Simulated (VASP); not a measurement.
Calculation: PBE GGA, VASP's PBE PAW potentials (set 64) (plane waves; VASP).

A VASP calculation is set up with these files.

**POSCAR**
```
In35P37
1
   12.7007598485     0.0000000000     0.0000000000
   -6.3503799242    10.9991802183     0.0000000000
    0.0000000000     0.0000000000    13.8962633636
In P
35 37
Direct
  0.2222220000   0.1111110000   0.2501000000
  0.1111110000   0.2222220000   0.0001000000
  0.2222220000   0.1111110000   0.7501000000
  0.1111110000   0.2222220000   0.5001000000
  0.2222220000   0.4444440000   0.2501000000
  0.1111110000   0.5555560000   0.0001000000
  0.2222220000   0.4444440000   0.7501000000
  0.1111110000   0.5555560000   0.5001000000
  0.2222220000   0.7777780000   0.2501000000
  0.1111110000   0.8888890000   0.0001000000
  0.2222220000   0.7777780000   0.7501000000
  0.1111110000   0.8888890000   0.5001000000
  0.5555560000   0.1111110000   0.2501000000
  0.4444440000   0.2222220000   0.0001000000
  0.5555560000   0.1111110000   0.7501000000
  0.4444440000   0.2222220000   0.5001000000
  0.5555560000   0.4444440000   0.2501000000
  0.4444440000   0.5555560000   0.0001000000
  0.5555560000   0.4444440000   0.7501000000
  0.5555560000   0.7777780000   0.2501000000
  0.4444440000   0.8888890000   0.0001000000
  0.5555560000   0.7777780000   0.7501000000
  0.4444440000   0.8888890000   0.5001000000
  0.8888890000   0.1111110000   0.2501000000
  0.7777780000   0.2222220000   0.0001000000
  0.8888890000   0.1111110000   0.7501000000
  0.7777780000   0.2222220000   0.5001000000
  0.8888890000   0.4444440000   0.2501000000
  0.7777780000   0.5555560000   0.0001000000
  0.8888890000   0.4444440000   0.7501000000
  0.7777780000   0.5555560000   0.5001000000
  0.8888890000   0.7777780000   0.2501000000
  0.7777780000   0.8888890000   0.0001000000
  0.8888890000   0.7777780000   0.7501000000
  0.7777780000   0.8888890000   0.5001000000
  0.2222220000   0.1111110000   0.4374000000
  0.1111110000   0.2222220000   0.1874000000
  0.2222220000   0.1111110000   0.9374000000
  0.1111110000   0.2222220000   0.6874000000
  0.2233160000   0.4420190000   0.4385040000
  0.1111110000   0.5555560000   0.1874000000
  0.2222220000   0.4444440000   0.9374000000
  0.1111110000   0.5555560000   0.6874000000
  0.2222220000   0.7777780000   0.4374000000
  0.1111110000   0.8888890000   0.1874000000
  0.2222220000   0.7777780000   0.9374000000
  0.1111110000   0.8888890000   0.6874000000
  0.5555560000   0.1111110000   0.4374000000
  0.4444440000   0.2222220000   0.1874000000
  0.5555560000   0.1111110000   0.9374000000
  0.4444440000   0.2222220000   0.6874000000
  0.5571470000   0.4468340000   0.4377720000
  0.4444440000   0.5555560000   0.1874000000
  0.4452890000   0.5546040000   0.4972310000
  0.5555560000   0.4444440000   0.9374000000
  0.4413110000   0.5537770000   0.6880110000
  0.5534020000   0.7807800000   0.4390230000
  0.4444440000   0.8888890000   0.1874000000
  0.5555560000   0.7777780000   0.9374000000
  0.4444440000   0.8888890000   0.6874000000
  0.8888890000   0.1111110000   0.4374000000
  0.7777780000   0.2222220000   0.1874000000
  0.8888890000   0.1111110000   0.9374000000
  0.7777780000   0.2222220000   0.6874000000
  0.8888890000   0.4444440000   0.4374000000
  0.7777780000   0.5555560000   0.1874000000
  0.8888890000   0.4444440000   0.9374000000
  0.7777780000   0.5555560000   0.6874000000
  0.8888890000   0.7777780000   0.4374000000
  0.7777780000   0.8888890000   0.1874000000
  0.8888890000   0.7777780000   0.9374000000
  0.7777780000   0.8888890000   0.6874000000
```

INCAR:
```
LMAXMIX=4
LWAVE=.FALSE.
IBRION=2   ! conjugate gradients
NELM=100   ! most electronic steps
ALGO=Fast   ! Davidson, then RMM-DIIS
ENCUT=400
LREAL=Auto
ISMEAR=0
SYSTEM=In35P37
LCHARG=.FALSE.
SIGMA=0.05
ISIF=2
GGA=PE
ISYM=0
EDIFF=1E-5   ! SCF stop (eV)
NELMIN=4
PREC=Normal
EDIFFG=-0.03
LASPH=.TRUE.
NSW=60
```

File KPOINTS:
```
Regular mesh
0
G
1 1 1
```

POTCAR, in this order: In P (PBE.64 set). Program: vasp_gam.

The supercell is sampled at Γ alone, which is coarse: total energies, pressure and levels can be off, energies of defects by several tenths of an eV.

### Question
Estimate the energy per atom (σ→0).

### Answer

- energy per atom (σ→0): -4.098 eV/atom

### OSZICAR
```
...
       N       E                     dE             d eps       ncg     rms          rms(c)
DAV:   1    -0.295062027159E+03   -0.74105E-03   -0.17534E-01   376   0.691E-01    0.224E-01
RMM:   2    -0.295062895795E+03   -0.86864E-03   -0.10786E-02   364   0.211E-01    0.521E-02
RMM:   3    -0.295063126259E+03   -0.23046E-03   -0.24288E-03   389   0.101E-01    0.600E-02
RMM:   4    -0.295063114626E+03    0.11633E-04   -0.29449E-04   367   0.410E-02    0.315E-02
RMM:   5    -0.295063116711E+03   -0.20848E-05   -0.13995E-04   363   0.229E-02    0.973E-03
RMM:   6    -0.295063116018E+03    0.69303E-06   -0.24952E-05   232   0.106E-02
  14 F= -.29506312E+03 E0= -.29506312E+03  d E =-.183034E-02
```

The cell is a supercell with a defect, built from a database entry that may be metastable or hypothetical: P_In. The run is not spin-polarised, so no state with unpaired spins was tried.
